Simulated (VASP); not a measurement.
Input of a VASP 6.6.1 run:

File INCAR:

```
SYSTEM = MoN2
PREC = Accurate ; ENCUT = 600
EDIFF = 1E-7 ; ISMEAR = 0
SIGMA = 0.03 ; LREAL = .FALSE.
LASPH = .TRUE. ; NELM = 80
ALGO = Normal ; ISIF = 3
LWAVE = .FALSE. ; LCHARG = .FALSE.
GGA = PE ; IBRION = 2
NSW = 90 ; EDIFFG = -0.005
```

File KPOINTS:

```
regular mesh
0
G
  11 11 11
  0 0 0
```

File POSCAR:

```
MoN2                                    
1.0
    1.5477537370      0.8935960330      3.9676427391
   -1.5477537370      0.8935960330      3.9676427391
    0.0000000000     -1.7871920740      3.9676427386
  Mo              N             
     1     2
Direct
     0.0071265578971377    0.0071265578971377    0.0071265578964408
     0.2409110203924028    0.2409110203924028    0.2409110203927378
     0.4119624217104632    0.4119624217104632    0.4119624217108250
```

Potentials or basis: VASP PAW PBE potentials, release 64 (Mo_sv, N).

Run with:

```sh
$ cat potpaw_PBE.64/Mo_sv/POTCAR potpaw_PBE.64/N/POTCAR > POTCAR
$ mpirun -np 1 vasp_std > vasp.out
```

Estimate the band gap on the k mesh.

none (metal or under the smearing width).

Estimate the space group after relaxing (to 0.05 Å).

R3m (No. 160).

What does it give for the relaxed cell?

a = 4.341 Å, b = 4.341 Å, c = 4.341 Å, α = 41.79°, β = 41.79°, γ = 41.79°.

Predict the relaxed volume.

10.95 Å³/atom.

Final structure:
```xyz
3
Lattice="1.5482 0.8939 3.9562 -1.5482 0.8939 3.9562 0.0000 -1.7877 3.9562" Properties=species:S:1:pos:R:3 pbc="T T T"
Mo    0.0000    0.0000    0.0861
N     0.0000    0.0000    2.8560
N     0.0000    0.0000    4.8912
```

Timing: the PBE cell relaxation behind this (3 atoms in its input) took 5.2 min of wall time on one MPI rank of Intel Xeon 6975P-C (Granite Rapids). The host was shared with other jobs.
